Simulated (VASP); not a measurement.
Here is the system:

```
OSi64
1.0
   10.93707     0.00000     0.00000
    0.00000    10.93707     0.00000
    0.00000     0.00000    10.93707
Si O
64 1
Direct
  0.50000   0.00000   0.00000
  0.62500   0.12500   0.12500
  0.75000   0.25000   0.00000
  0.87500   0.37500   0.12500
  0.75000   0.00000   0.25000
  0.87500   0.12500   0.37500
  0.00000   0.00000   0.00000
  0.12500   0.12500   0.12500
  0.25000   0.25000   0.00000
  0.37751   0.37545   0.12185
  0.50000   0.50000   0.00000
  0.62500   0.62500   0.12500
  0.75000   0.75000   0.00000
  0.87500   0.87500   0.12500
  0.25000   0.00000   0.25000
  0.37813   0.12597   0.37459
  0.50186   0.25453   0.25126
  0.62057   0.37168   0.37634
  0.75000   0.50000   0.25000
  0.87500   0.62500   0.37500
  0.50000   0.00000   0.50000
  0.62500   0.12500   0.62500
  0.75000   0.25000   0.50000
  0.87500   0.37500   0.62500
  0.75000   0.00000   0.75000
  0.87500   0.12500   0.87500
  0.00000   0.50000   0.00000
  0.12500   0.62500   0.12500
  0.25000   0.75000   0.00000
  0.37500   0.87500   0.12500
  0.00000   0.25000   0.25000
  0.12562   0.37510   0.37506
  0.24963   0.50040   0.25071
  0.37072   0.62222   0.37282
  0.50000   0.75000   0.25000
  0.62500   0.87500   0.37500
  0.00000   0.00000   0.50000
  0.12500   0.12500   0.62500
  0.24560   0.24642   0.49766
  0.37826   0.37049   0.62154
  0.49807   0.50037   0.49645
  0.62500   0.62500   0.62500
  0.75000   0.75000   0.50000
  0.87500   0.87500   0.62500
  0.25000   0.00000   0.75000
  0.37500   0.12500   0.87500
  0.50000   0.25000   0.75000
  0.62500   0.37500   0.87500
  0.75000   0.50000   0.75000
  0.87500   0.62500   0.87500
  0.00000   0.75000   0.25000
  0.12500   0.87500   0.37500
  0.00000   0.50000   0.50000
  0.12500   0.62500   0.62500
  0.25000   0.75000   0.50000
  0.37500   0.87500   0.62500
  0.00000   0.25000   0.75000
  0.12500   0.37500   0.87500
  0.25000   0.50000   0.75000
  0.37500   0.62500   0.87500
  0.50000   0.75000   0.75000
  0.62500   0.87500   0.87500
  0.00000   0.75000   0.75000
  0.12500   0.87500   0.87500
  0.37300   0.37334   0.37745
```
Cell charge -1.

These are PBE GGA, VASP's PBE PAW potentials (set 64) (plane waves; VASP) values and carry that method's errors. Settings: PREC = Normal, LREAL = Auto, ISYM = 0, NELECT = 263.0, EDIFF = 1E-5, 400 eV cut-off, 1×1×1 Γ-centred mesh, Gaussian smearing of 0.050 eV, potentials Si O. Starting moments (MAGMOM): 65*0.0154. The cell's moment is fixed (NUPDOWN = 1).

At this cut-off the stress carries a Pulay error, which pulls relaxed volumes low. The cell is charged, with a uniform compensating background. The supercell is sampled at Γ alone, which is coarse: total energies, pressure and levels can be off, energies of defects by several tenths of an eV.

Problem. The ions are relaxed. Give the cell that the relaxation ends in.

Solution. 
```
OSi64
1.0
   10.93707     0.00000     0.00000
    0.00000    10.93707     0.00000
    0.00000     0.00000    10.93707
Si O
64 1
Direct
  0.49992   0.99697   0.99881
  0.62614   0.12350   0.12163
  0.75313   0.24920   0.99888
  0.87444   0.37496   0.12445
  0.74987   0.00009   0.24916
  0.87441   0.12354   0.37532
  0.00021   0.99946   0.99913
  0.12417   0.12502   0.12592
  0.25002   0.25012   0.00173
  0.37500   0.37513   0.12720
  0.49984   0.49979   0.00143
  0.62470   0.62550   0.12614
  0.74990   0.74934   0.99927
  0.87496   0.87443   0.12522
  0.24934   0.99903   0.24996
  0.37716   0.12093   0.37315
  0.50247   0.24769   0.24810
  0.62952   0.37283   0.37317
  0.75136   0.50025   0.24961
  0.87546   0.62564   0.37489
  0.50029   0.99889   0.50052
  0.62428   0.12535   0.62577
  0.75110   0.24918   0.50052
  0.87485   0.37443   0.62620
  0.75018   0.99891   0.74881
  0.87723   0.12447   0.87258
  0.99756   0.49955   0.99887
  0.12479   0.62469   0.12186
  0.24957   0.75244   0.99912
  0.37425   0.87586   0.12457
  0.99689   0.24944   0.24945
  0.11889   0.37624   0.37208
  0.24897   0.50141   0.25029
  0.37403   0.63177   0.37202
  0.50050   0.75372   0.24919
  0.62629   0.87586   0.37539
  0.00220   0.00171   0.49901
  0.13301   0.13257   0.61510
  0.27329   0.27426   0.48402
  0.37682   0.37379   0.64998
  0.47660   0.47763   0.48393
  0.61722   0.61684   0.61558
  0.74781   0.74747   0.49874
  0.87512   0.87428   0.62330
  0.24887   0.00395   0.74638
  0.37358   0.12185   0.87834
  0.50372   0.24598   0.76040
  0.62803   0.37554   0.87864
  0.74584   0.50007   0.74647
  0.87298   0.62384   0.87293
  0.00074   0.74889   0.24845
  0.12393   0.87446   0.37481
  0.99848   0.49974   0.50024
  0.12628   0.62341   0.62469
  0.24986   0.75158   0.50023
  0.37480   0.87525   0.62628
  0.00393   0.24834   0.74592
  0.12233   0.37331   0.87739
  0.24750   0.50218   0.75837
  0.37577   0.62740   0.87783
  0.50054   0.74578   0.74613
  0.62450   0.87226   0.87294
  0.99989   0.74914   0.74850
  0.12530   0.87636   0.87252
  0.36837   0.38245   0.40817
```
Cell charge -1. The cell ends with 1.00 μB, on the first 30 sites 0.00 0.00 0.00 0.00 0.00 0.00 0.00 0.00 0.00 0.00 0.00 0.00 0.00 0.00 0.00 0.01 0.01 0.01 0.00 0.00 0.00 0.00 0.00 0.00 0.00 0.01 0.00 0.00 0.00 0.00 μB.

Problem. How much energy does the relaxation gain?

Solution. The energy (σ→0) changes by -17.9 meV/atom, in 32 ionic steps, of which the table shows the first 25.

| step | E(σ→0) (eV) | max force (eV/Å) | pressure (GPa) | volume (Å³) |
|---|---|---|---|---|
| 1 | -338.6737 | 1.312 | 2.00 | 1308.29 |
| 2 | -338.9069 | 0.618 | 1.98 | 1308.29 |
| 3 | -338.9214 | 0.595 | 2.00 | 1308.29 |
| 4 | -339.0276 | 0.421 | 2.02 | 1308.29 |
| 5 | -339.1454 | 0.642 | 2.11 | 1308.29 |
| 6 | -339.2196 | 0.496 | 2.12 | 1308.29 |
| 7 | -339.3142 | 0.455 | 2.15 | 1308.29 |
| 8 | -339.3808 | 0.585 | 2.13 | 1308.29 |
| 9 | -339.4156 | 0.612 | 2.12 | 1308.29 |
| 10 | -339.4716 | 0.480 | 2.14 | 1308.29 |
| 11 | -339.4849 | 0.535 | 2.16 | 1308.29 |
| 12 | -339.5412 | 0.592 | 2.20 | 1308.29 |
| 13 | -339.5618 | 0.665 | 2.25 | 1308.29 |
| 14 | -339.6154 | 0.492 | 2.25 | 1308.29 |
| 15 | -339.6598 | 0.353 | 2.26 | 1308.29 |
| 16 | -339.7040 | 0.357 | 2.27 | 1308.29 |
| 17 | -339.7432 | 0.412 | 2.31 | 1308.29 |
| 18 | -339.7710 | 0.181 | 2.34 | 1308.29 |
| 19 | -339.7778 | 0.251 | 2.37 | 1308.29 |
| 20 | -339.7900 | 0.178 | 2.36 | 1308.29 |
| 21 | -339.7973 | 0.174 | 2.33 | 1308.29 |
| 22 | -339.8070 | 0.170 | 2.32 | 1308.29 |
| 23 | -339.8167 | 0.148 | 2.28 | 1308.29 |
| 24 | -339.8236 | 0.070 | 2.27 | 1308.29 |
| 25 | -339.8242 | 0.079 | 2.27 | 1308.29 |

The cell is a supercell with a defect, built from Si (diamond): O_i, charge -1. The oxygen starts near the tetrahedral interstitial site and relaxes to a nearby local minimum. It doesn't reach the bond-centred site between two neighbouring Si atoms, where interstitial oxygen in silicon is known to sit, so this isn't the defect's ground-state structure.
